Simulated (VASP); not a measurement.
Given:

```
CoGa
1.0
    2.88000     0.00000     0.00000
    0.00000     2.88000     0.00000
    0.00000     0.00000     2.88000
Ga Co
1 1
Cartesian
  1.42441   1.44346   1.44048
  0.01559  -0.00346  -0.00048
```

These are PBE GGA, VASP's PBE PAW potentials (set 64) (plane waves; VASP) values and carry that method's errors. Settings: 300 eV cut-off, 11×11×11 Γ-centred mesh, Gaussian smearing of 0.27 eV, potentials Ga_d Co.

Q: What does the run give for the energy per atom (σ→0), largest force, band gap (on the k-mesh) with the smallest direct gap where there is one?

A: 
The band gap (on the k-mesh) is none (metal, semimetal or under 0.01 eV), the energy per atom (σ→0) is -5.241 eV/atom and the largest force is 0.199 eV/Å.

Only differences to runs with the same potentials and settings are physical.

The structure is a typed CoGa crystal. The cell was not relaxed at this level, atoms are displaced from their ideal sites. The run is not spin-polarised, so no magnetic state was tried.
